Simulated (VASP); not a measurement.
Output of a VASP run:

### OUTCAR
```
 ion  position               nearest neighbor table
   1  0.000  0.000  0.000-   3 2.49   2 2.57   2 2.57   2 2.57   3 2.62   3 2.62
   2  0.333  0.667  0.245-   1 2.57   1 2.57   1 2.57
   3  0.682  0.318  0.755-   1 2.49   1 2.62   1 2.62
  LATTYP: Found a hexagonal cell.
 ALAT       =     3.6535640168
 C/A-ratio  =     1.6470125796
 Subroutine PRICEL returns:
 Original cell was already a primitive cell.
 Subroutine GETGRP returns: Found  2 space group operations
The static configuration has the point symmetry C_1h.
The dynamic configuration has the point symmetry C_1h.
 Subroutine INISYM returns: Found  2 space group operations
 Subroutine IBZKPT returns following result:
 Found     47 irreducible k-points:

 Following reciprocal coordinates:
            Coordinates               Weight
  0.000000  0.000000  0.000000      1.000000
  0.166667  0.000000  0.000000      4.000000
 -0.166667  0.166667  0.000000      2.000000
  0.333333  0.000000  0.000000      4.000000
 -0.333333  0.333333  0.000000      2.000000
  0.500000  0.000000  0.000000      2.000000
  0.500000  0.500000  0.000000      1.000000
  0.166667  0.166667  0.000000      2.000000
 -0.166667  0.333333  0.000000      4.000000
  0.333333  0.166667  0.000000      4.000000
 -0.166667  0.500000  0.000000      4.000000
  0.500000  0.333333  0.000000      4.000000
  0.333333  0.333333  0.000000      2.000000
  0.000000  0.000000  0.250000      2.000000
  0.166667  0.000000  0.250000      4.000000
  0.000000  0.166667  0.250000      4.000000
 -0.166667  0.166667  0.250000      2.000000
  0.166667 -0.166667  0.250000      2.000000
  0.333333  0.000000  0.250000      4.000000
  0.000000  0.333333  0.250000      4.000000
 -0.333333  0.333333  0.250000      2.000000
  0.333333 -0.333333  0.250000      2.000000
  0.500000  0.000000  0.250000      4.000000
  0.500000  0.500000  0.250000      2.000000
  0.166667  0.166667  0.250000      4.000000
 -0.166667  0.333333  0.250000      4.000000
  0.166667 -0.333333  0.250000      4.000000
  0.333333  0.166667  0.250000      4.000000
 -0.166667  0.500000  0.250000      4.000000
  0.500000  0.333333  0.250000      4.000000
 -0.333333 -0.166667  0.250000      4.000000
  0.166667  0.500000  0.250000      4.000000
  0.500000 -0.333333  0.250000      4.000000
  0.333333  0.333333  0.250000      4.000000
  0.000000  0.000000  0.500000      1.000000
  0.166667  0.000000  0.500000      4.000000
 -0.166667  0.166667  0.500000      2.000000
  0.333333  0.000000  0.500000      4.000000
 -0.333333  0.333333  0.500000      2.000000
  0.500000  0.000000  0.500000      2.000000
   k-points           NKPTS =     47   k-points in BZ     NKDIM =     47   number of bands    NBANDS=     17
   number of dos      NEDOS =    301   number of ions     NIONS =      3
   total plane-waves  NPLWV =  37632
   dimension x,y,z NGX =    28 NGY =   28 NGZ =   48
   dimension x,y,z NGXF=    56 NGYF=   56 NGZF=   96
   ions per type =               1   2
   PREC   = accura    normal or accurate (medium, high low for compatibility)
   ISTART =      0    job   : 0-new  1-cont  2-samecut
   ICHARG =      2    charge: 1-file 2-atom 10-const
   ISPIN  =      1    spin polarized calculation?
   LNONCOLLINEAR =      F non collinear calculations
   LSORBIT =      F    spin-orbit coupling
   INIWAV =      1    electr: 0-lowe 1-rand  2-diag
   ENCUT  =  480.0 eV  35.28 Ry    5.94 a.u.   6.53  6.53 10.75*2*pi/ulx,y,z
   NELM   =    100;   NELMIN=  2; NELMDL= -5     # of ELM steps
   EDIFF  = 0.1E-06   stopping-criterion for ELM
   LREAL  =      F    real-space projection
   NLSPLINE    = F    spline interpolate recip. space projectors
   LMAXMIX     =    4 max onsite mixed and CHGCAR
   VOSKOWN=      0    Vosko Wilk Nusair interpolation
   EDIFFG = 0.1E-05   stopping-criterion for IOM
   NSW    =      0    number of steps for IOM
...
```

**OSZICAR**
```
       N       E                     dE             d eps       ncg     rms          rms(c)
DAV:   1     0.193223858698E+03    0.19322E+03   -0.12247E+04  1609   0.169E+03
DAV:   2     0.575549504519E+01   -0.18747E+03   -0.18384E+03  1802   0.393E+02
DAV:   3    -0.140560703323E+02   -0.19812E+02   -0.19291E+02  2049   0.121E+02
DAV:   4    -0.146900784669E+02   -0.63401E+00   -0.63314E+00  2049   0.224E+01
DAV:   5    -0.147076517544E+02   -0.17573E-01   -0.17571E-01  2506   0.366E+00    0.852E+00
DAV:   6    -0.142818367429E+02    0.42582E+00   -0.10123E+00  2432   0.122E+01    0.593E+00
DAV:   7    -0.142472488184E+02    0.34588E-01   -0.27275E-01  2106   0.408E+00    0.154E+00
DAV:   8    -0.142443659261E+02    0.28829E-02   -0.28306E-02  2131   0.182E+00    0.613E-01
DAV:   9    -0.142443629993E+02    0.29268E-05   -0.19769E-03  2024   0.372E-01    0.129E-01
DAV:  10    -0.142443620591E+02    0.94022E-06   -0.27080E-04  2382   0.127E-01    0.755E-02
DAV:  11    -0.142443861357E+02   -0.24077E-04   -0.45431E-05  1853   0.439E-02    0.125E-02
DAV:  12    -0.142443875934E+02   -0.14577E-05   -0.22283E-06  2267   0.122E-02    0.116E-02
DAV:  13    -0.142443887952E+02   -0.12018E-05   -0.21374E-06  1840   0.105E-02    0.195E-03
DAV:  14    -0.142443888038E+02   -0.85997E-08   -0.10370E-07  1835   0.223E-03
   1 F= -.14244389E+02 E0= -.14244389E+02  d E =-.283791E-18
```

File OUTCAR:
```
------------------------ aborting loop because EDIFF is reached ----------------------------------------
  FORCE on cell =-STRESS in cart. coord.  units (eV):
  Direction    XX          YY          ZZ          XY          YZ          ZX
  --------------------------------------------------------------------------------------
  Total       -0.0714264      0.0778156      0.0777609      0.0000000     -0.6626155      0.0000000
  in kB       -1.6450982      1.7922541      1.7909950      0.0000000    -15.2614032      0.0000000
  external PRESSURE =       0.6460503 kB  Pullay stress =       0.0000000 kB
  volume of cell :       69.56
      direct lattice vectors                 reciprocal lattice vectors
     1.826781889 -3.164079322  0.000000000     0.273705363 -0.158023851  0.000000000
     1.826781889  3.164079322  0.000000000     0.273705363  0.158023851  0.000000000
     0.000000000  0.000000000  6.017465896     0.000000000  0.000000000  0.166182911
 POSITION                                       TOTAL-FORCE (eV/Angst)
 -----------------------------------------------------------------------------------
      0.00000      0.00000      0.00000         0.000000     -0.365413      0.066594
      1.82678      1.05470      1.47400         0.000000     -0.067445     -0.018541
      1.82678     -1.15470      4.54347         0.000000      0.432859     -0.048052
 -----------------------------------------------------------------------------------
    total drift:                                0.000000     -0.000077     -0.000003
  FREE ENERGIE OF THE ION-ELECTRON SYSTEM (eV)
  ---------------------------------------------------
  free  energy   TOTEN  =       -14.2443888038 eV

  energy  without entropy=      -14.2443888038  energy(sigma->0) =      -14.24438880
```
(Selected blocks of OUTCAR.)

### POSCAR
```
SnS2
1
    1.8267818885    -3.1640793221    -0.0000000000
    1.8267818885     3.1640793221     0.0000000000
    0.0000000000    -0.0000000000     6.0174658960
Sn S
1 2
Direct
  0.0000000000   0.0000000000   0.0000000000
  0.3333330000   0.6666670000   0.2449533768
  0.6824693851   0.3175306149   0.7550466232
```

### Question
Reconstruct the remaining input files.

### Answer
This is not unique; one that fits is the input of the run itself, PBEsol GGA, plane waves, VASP's PBE PAW potentials (set 64).

KPOINTS:
```
Automatic mesh
0
Gamma
6 6 4
0 0 0
```

INCAR:
```
! general
SYSTEM  = SnS2
PREC    = Accurate
ENCUT   = 480
LREAL   = .False.   ! projection in real space or not
LASPH   = .True.

! electronic loop
EDIFF   = 1E-7
NELM    = 100   ! most electronic steps
ALGO    = Normal
LMAXMIX = 4   ! l cut-off of mixed one-centre charges

! smearing
ISMEAR  = 0   ! Gaussian
SIGMA   = 0.05   ! width (eV)

! functional
GGA     = PS   ! PBEsol

! ions
ISIF    = 2   ! forces and stress, cell fixed

! output
LWAVE   = .False.
LCHARG  = .False.
```

POTCAR, in this order: Sn_d S (PBE.64 set). Program: vasp_std.

Without a dispersion term in the relaxation, distances and binding between the weakly bound layers, chains or molecules are unreliable, and so is what depends on them.

The compound is SnS2 in the 1T layered structure. This cell was strained or had an atom moved on purpose.
